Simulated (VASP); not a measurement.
Shape and ions are relaxed at each volume.

Here is the system:

Space group P6/mmm (No. 191); a = b = 2.9884 Å, c = 3.2638 Å, α = β = 90.00°, γ = 120.00°

| atom | site | symmetry | x | y | z |
|---|---|---|---|---|---|
| Al | 1a | 6/mmm | 0.0000 | 0.0000 | 0.0000 |
| B | 2d | -6m2 | 0.3333 | 0.6667 | 0.5000 |

The numbers are results of r2SCAN+rVV10, VASP's PBE PAW potentials (set 64) (plane waves; VASP), not measurements. Numerical set-up: 520 eV cut-off, 12×12×9 Γ-centred mesh, first-order Methfessel-Paxton smearing of 0.10 eV, potentials Al B.

**Question.** Give the energy at these volumes per atom, relative to the lowest: 7.91, 8.16, 8.42, 8.67, 8.92 Å³.

**Answer.** 20.9, 5.0, 0.0, 4.5, 16.2 meV/atom. A third-order Birch-Murnaghan fit gives B0 = 193 GPa and B0′ = 5.6.

The compound is AlB2 in the AlB2 type structure. It was relaxed first.
